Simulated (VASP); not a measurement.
# SiAuO2 in VASP: a series of runs, part 2 of 2

VASP 6.6.1.

## Step 3: Single point, PBEsol

INCAR

```
SYSTEM = SiAuO2
PREC     = Accurate       ! precision mode
ENCUT    = 520            ! plane-wave cutoff, eV
EDIFF    = 1E-6           ! SCF threshold, eV
ISMEAR   = -1             ! smearing method
SIGMA    = 0.05           ! smearing width, eV
LREAL    = Auto         
LASPH    = .TRUE.         ! aspherical terms in the spheres
NELM     = 100            ! most SCF steps
ALGO     = Fast           ! electronic algorithm
ISIF     = 2              ! what is computed and relaxed
LWAVE    = .FALSE.        ! write WAVECAR
LCHARG   = .FALSE.        ! write CHGCAR
GGA      = PS             ! functional
NBANDS   = 68             ! bands
```

KPOINTS

```
Automatic mesh
0
G
  5 2 1
  0 0 0
```

POSCAR

```
SiAuO2
1.0
   -2.8925760000      0.0000000000      0.0000000000
    0.1404000000     12.4145530000      0.0000000000
    0.0000000000      0.0000000000    -14.2246410000
O Si Au
8 4 4
Direct
    0.8475377457      0.9416691040      0.9609233020
    0.2888507521      0.9317931141      0.8059359108
    0.6994649398      0.4320120910      0.8407978802
    0.2943727363      0.4403811398      0.6830655340
    0.7873494478      0.5796803155      0.9776650251
    0.2759815789      0.5735875468      0.7975925016
    0.7168715615      0.0716273071      0.8633688541
    0.3485583461      0.0592628667      0.6821476901
    0.3463085470      0.9877905391      0.9173484941
    0.7415689270      0.9917057022      0.7256399652
    0.2330923124      0.4989617427      0.9169212074
    0.7461465989      0.5002189769      0.7304820558
    0.7689755003      0.7457626545      0.9661604114
    0.2387082996      0.7656046899      0.7842149408
    0.7029537535      0.2584911434      0.8553484056
    0.2875955334      0.2418157947      0.6776551338
```

Potentials or basis: VASP PAW PBE potentials, release 64 (O, Si, Au).

Run with:

```sh
$ cat potpaw_PBE.64/O/POTCAR potpaw_PBE.64/Si/POTCAR potpaw_PBE.64/Au/POTCAR > POTCAR
$ mpirun -np 1 vasp_std > vasp.out
```

OUTCAR:

```text
SYSTEM = SiAuO2
   PREC = Accurate
   ENCUT = 520
   EDIFF = 1E-6
   ISMEAR = -1
   LREAL = Auto
   LASPH = .TRUE.
   NELM = 100
   ISIF = 2
   GGA = PS

 ion  position               nearest neighbor table
   1  0.848  0.942  0.961-   9 1.67   9 1.68  13 2.44
   2  0.289  0.932  0.806-   9 1.74  10 1.88  14 2.09  10 2.10
   3  0.699  0.432  0.841-  12 1.79  11 1.93  11 2.05  15 2.16
   4  0.294  0.440  0.683-  12 1.64  12 1.88  16 2.47
   5  0.787  0.580  0.978-  11 1.86  13 2.07  11 2.07
   6  0.276  0.574  0.798-  12 1.90  11 1.94  12 2.01  14 2.40
   7  0.717  0.072  0.863-   9 1.67  10 2.20   9 2.24  15 2.32
   8  0.349  0.059  0.682-  10 1.55  10 2.03  16 2.28
   9  0.346  0.988  0.917-   1 1.67   7 1.67   1 1.68   2 1.74   7 2.24  10 2.96  13 3.33  14 3.36

  10  0.742  0.992  0.726-   8 1.55   2 1.88   8 2.03   2 2.10   7 2.20   9 2.96  14 3.26  14 3.28

  11  0.233  0.499  0.917-   5 1.86   3 1.93   6 1.94   3 2.05   5 2.07  12 3.00  12 3.04
  12  0.746  0.500  0.730-   4 1.64   3 1.79   4 1.88   6 1.90   6 2.01  11 3.00  11 3.04
  13  0.769  0.746  0.966-   5 2.07   1 2.44  14 2.93  14 3.02   9 3.33
[... 208 lines left out ...]
 k-point     1 :       0.0000    0.0000    0.0000
  band No.  band energies     occupation
      1     -23.3793      2.00000
      2     -22.7845      2.00000
      3     -21.8165      2.00000
      4     -20.7001      2.00000
      5     -20.6721      2.00000
      6     -19.8780      2.00000
[... 403 lines left out ...]
     65       5.2365      0.00000
     66       5.4280      0.00000
 [bands above 66 left out]

------------------------ aborting loop because EDIFF is reached ----------------------------------------

  FORCE on cell =-STRESS in cart. coord.  units (eV):
  Direction    XX          YY          ZZ          XY          YZ          ZX
  --------------------------------------------------------------------------------------
  -------------------------------------------------------------------------------------
  Total      -17.0127683      7.4091637     -0.6948444      2.3643775      5.1548745      6.4958601
  in kB      -53.3615442     23.2392758     -2.1794202      7.4160086     16.1685660     20.3746457
  external PRESSURE =     -10.7672295 kB  Pullay stress =       0.0000000 kB

 VOLUME and BASIS-vectors are now :
 -----------------------------------------------------------------------------
  energy-cutoff  :      520.00
  volume of cell :      510.81
      direct lattice vectors                 reciprocal lattice vectors
    -2.892576000  0.000000000  0.000000000    -0.345712610  0.003909770  0.000000000
     0.140400000 12.414553000  0.000000000     0.000000000  0.080550625  0.000000000
     0.000000000  0.000000000-14.224641000     0.000000000  0.000000000 -0.070300544

 POSITION                                       TOTAL-FORCE (eV/Angst)
 -----------------------------------------------------------------------------------
     -2.31936     11.69040    -13.66879        -0.104600     -2.259259     -3.179545
     -0.70470     11.56780    -11.46415         0.124989     -0.313721      0.027965
     -1.96260      5.36324    -11.96005        -1.310391     -0.537628     -1.219876
     -0.78967      5.46714     -9.71636         2.267039     -0.305350      1.689353
     -2.19608      7.19647    -13.90693         0.075533     -2.563406      1.965159
     -0.71777      7.12083    -11.34547         0.968080      1.534850     -0.120346
[... 8 lines left out ...]
     -1.99705      3.20905    -12.16702        -0.182457     -1.019147      0.207280
     -0.79794      3.00203     -9.63940         0.082659      0.404504     -0.248106
 -----------------------------------------------------------------------------------
    total drift:                               -0.005817     -0.002488     -0.010188

  FREE ENERGIE OF THE ION-ELECTRON SYSTEM (eV)
  ---------------------------------------------------
  free  energy   TOTEN  =       -94.0416522157 eV

  energy  without entropy=      -93.9795390685  energy(sigma->0) =      -94.01059564
```

stdout:

```text
POSCAR found type information on POSCAR O SiAu
 POSCAR found :  3 types and      16 ions
 scaLAPACK will be used
 -----------------------------------------------------------------------------
|                                                                             |
|                                                                             |
|     You enforced a specific xc type in the INCAR file but a different       |
|     I HOPE YOU KNOW WHAT YOU ARE DOING!                                     |
|                                                                             |
 -----------------------------------------------------------------------------

 LDA part: xc-table for (Slater+PW92), standard interpolation
 POSCAR, INCAR and KPOINTS ok, starting setup
 FFT: planning ... GRIDC
 FFT: planning ... GRID_SOFT
 FFT: planning ... GRID
 WAVECAR not read
 entering main loop
```

It took 3.8 min on 1 thread of Intel Xeon 6975P-C (Granite Rapids), shared host; peak memory 0.6 GiB.

Results:

- Free energy: -94.0417 eV
- Largest force: 4.628 eV/Å
- Band gap on the k mesh: none (metal or under the smearing width)

Forces in eV/Å, atoms in the order of the input:
```
O   -0.105 -2.259 -3.180
O    0.125 -0.314  0.028
O   -1.310 -0.538 -1.220
O    2.267 -0.305  1.689
O    0.076 -2.563  1.965
O    0.968  1.535 -0.120
O   -0.918  3.788  1.024
O    3.801  1.764  1.964
Si   0.462  0.374  2.245
Si  -3.342 -1.565 -2.350
Si  -0.135  1.939 -0.279
Si  -1.727 -0.012 -1.914
Au  -0.074  0.634  0.159
Au   0.013 -1.864  0.029
Au  -0.182 -1.019  0.207
Au   0.083  0.405 -0.248
```

Caveat: the k mesh is coarse (spacing up to 0.43 Å⁻¹), so the values aren't converged; the PAW data sets were made with another functional, which shifts forces and pressure a little.

## Step 4: Single point, PBEsol

INCAR

```
  PREC = Accurate
  ENCUT = 520
  EDIFF = 1E-6
  ISMEAR = -1
  SIGMA = 0.05
  LREAL = Auto
  LASPH = True
  NELM = 100
  ALGO = Fast
  ISIF = 2
  LWAVE = False
  LCHARG = False
  GGA = PS
  NBANDS = 68
```

KPOINTS

```
Automatic mesh
0
Gamma
  5 2 1
```

POSCAR

```
SiAuO2
1.0
   -2.8925760000      0.0000000000      0.0000000000
    0.1404000000     12.4145530000      0.0000000000
    0.0000000000      0.0000000000    -14.2246410000
O Si Au
8 4 4
Direct
    0.8676594285      0.9393150925      0.9606540510
    0.3232443622      0.9370575807      0.8134667863
    0.7304718199      0.4361627841      0.8467885411
    0.2628779165      0.4471891175      0.6844037048
    0.7341510838      0.5699986137      0.9741261660
    0.2529863298      0.5725511825      0.8012079883
    0.7159705719      0.0840263036      0.8647687488
    0.2680944837      0.0520631713      0.6792826617
    0.3446256682      0.9909112314      0.9220343768
    0.7805181240      0.9961181848      0.7209443107
    0.2457874205      0.5015441152      0.9166135019
    0.7577089691      0.4992576857      0.7384324849
    0.7736758661      0.7433777922      0.9658779438
    0.2425459533      0.7660085707      0.7826547608
    0.6960692185      0.2577429892      0.8568289351
    0.2887025256      0.2410541080      0.6768463260
```

Potentials or basis: VASP PAW PBE potentials, release 64 (O, Si, Au).

Run with:

```sh
$ cat potpaw_PBE.64/O/POTCAR potpaw_PBE.64/Si/POTCAR potpaw_PBE.64/Au/POTCAR > POTCAR
$ mpirun -np 1 vasp_std > vasp.out
```

OUTCAR:

```text
PREC = Accurate
   ENCUT = 520
   EDIFF = 1E-6
   ISMEAR = -1
   LREAL = Auto
   LASPH = True
   NELM = 100
   ISIF = 2
   GGA = PS

 ion  position               nearest neighbor table
   1  0.868  0.939  0.961-   9 1.61   9 1.74  13 2.45
   2  0.323  0.937  0.813-   9 1.68  10 2.00  14 2.18  10 2.18
   3  0.730  0.436  0.847-  12 1.73  11 1.91  11 1.96  15 2.22
   4  0.263  0.447  0.684-  12 1.74  12 1.78  16 2.56
[... 638 lines left out ...]
  -------------------------------------------------------------------------------------
  Total      -24.2490866      6.9733228     -1.8213667     -1.7933688      0.9546829      1.6428228
  in kB      -76.0586806     21.8722354     -5.7128233     -5.6250064      2.9944187      5.1528101
  external PRESSURE =     -19.9664229 kB  Pullay stress =       0.0000000 kB

 VOLUME and BASIS-vectors are now :
 -----------------------------------------------------------------------------
  energy-cutoff  :      520.00
  volume of cell :      510.81
      direct lattice vectors                 reciprocal lattice vectors
    -2.892576000  0.000000000  0.000000000    -0.345712610  0.003909770  0.000000000
     0.140400000 12.414553000  0.000000000     0.000000000  0.080550625  0.000000000
     0.000000000  0.000000000-14.224641000     0.000000000  0.000000000 -0.070300544

 POSITION                                       TOTAL-FORCE (eV/Angst)
 -----------------------------------------------------------------------------------
     -2.37789     11.66118    -13.66496         1.745314     -1.056700     -3.092287
     -0.80345     11.63315    -11.57127         0.030386     -0.516657      1.492602
     -2.05171      5.41477    -12.04526        -0.412566     -1.945861     -1.135804
     -0.69761      5.55165     -9.73540         0.327661      0.307796      0.655207
     -2.04356      7.07628    -13.85660        -0.180643     -1.929339      1.213973
     -0.65140      7.10797    -11.39690         0.355917      1.338120     -0.433523
[... 8 lines left out ...]
     -1.97725      3.19976    -12.18808        -0.198501     -0.595866      0.203852
     -0.80125      2.99258     -9.62790         0.107582      0.621154     -0.233824
 -----------------------------------------------------------------------------------
    total drift:                                0.000629      0.006753      0.009953

  FREE ENERGIE OF THE ION-ELECTRON SYSTEM (eV)
  ---------------------------------------------------
  free  energy   TOTEN  =       -95.3773206281 eV

  energy  without entropy=      -95.3298747173  energy(sigma->0) =      -95.35359767
```

OSZICAR:

```text
N       E                     dE             d eps       ncg     rms          rms(c)
DAV:   1     0.871868575087E+03    0.87187E+03   -0.47603E+04   816   0.134E+03
DAV:   2     0.693707555847E+01   -0.86493E+03   -0.82131E+03  1060   0.302E+02
DAV:   3    -0.103409421724E+03   -0.11035E+03   -0.10813E+03   968   0.112E+02
[... 17 lines left out ...]
RMM:  21    -0.953773037333E+02   -0.38837E-04   -0.27493E-06   681   0.357E-03    0.142E-03
RMM:  22    -0.953773166602E+02   -0.12927E-04   -0.14918E-06   615   0.203E-03    0.577E-04
RMM:  23    -0.953773189273E+02   -0.22670E-05   -0.39588E-07   458   0.120E-03    0.298E-04
RMM:  24    -0.953773202438E+02   -0.13165E-05   -0.23682E-07   388   0.101E-03    0.172E-04
RMM:  25    -0.953773206281E+02   -0.38427E-06   -0.76426E-08   279   0.834E-04
   1 F= -.95377321E+02 E0= -.95353598E+02  d E =-.474459E-01
```

Wall time 3.7 min (1 thread of Intel Xeon 6975P-C (Granite Rapids), shared host); peak memory 0.59 GiB.

What came out:

| Quantity | Value |
| --- | --- |
| Free energy | -95.3773 eV |
| Largest force | 4.101 eV/Å |
| Band gap on the k mesh | none (metal or under the smearing width) |

Forces in eV/Å, atoms in the order of the input:
```
O    1.745 -1.057 -3.092
O    0.030 -0.517  1.493
O   -0.413 -1.946 -1.136
O    0.328  0.308  0.655
O   -0.181 -1.929  1.214
O    0.356  1.338 -0.434
O   -0.257  1.927 -0.478
O   -0.576  0.246  0.875
Si  -2.161  1.330  3.222
Si   1.178 -1.300 -2.471
Si   0.135  1.968 -0.333
Si  -0.194 -0.176  0.077
Au  -0.022  0.419  0.342
Au   0.122 -0.636  0.096
Au  -0.199 -0.596  0.204
Au   0.108  0.621 -0.234
```

Levels at points of the mesh, in eV from the Fermi level:
| k point | band 50 | band 51 | band 52 | band 53 | band 54 | band 55 | band 56 | band 57 | band 58 | band 59 |
| --- | --- | --- | --- | --- | --- | --- | --- | --- | --- | --- |
| (0.00, 0.00, 0.00) | -2.25 | -2.09 | -1.97 | -1.76 | -1.39 | -0.76 | -0.11 | 0.20 | 0.71 | 0.84 |
| (0.00, 0.50, 0.00) | -2.26 | -2.09 | -2.00 | -1.58 | -1.47 | -0.68 | -0.32 | 0.32 | 0.86 | 0.89 |

Caveat: the k mesh is coarse (spacing up to 0.43 Å⁻¹), so the values aren't converged; the PAW data sets were made with another functional, which shifts forces and pressure a little. Spin-orbit coupling is left out, which matters for the levels of Au.
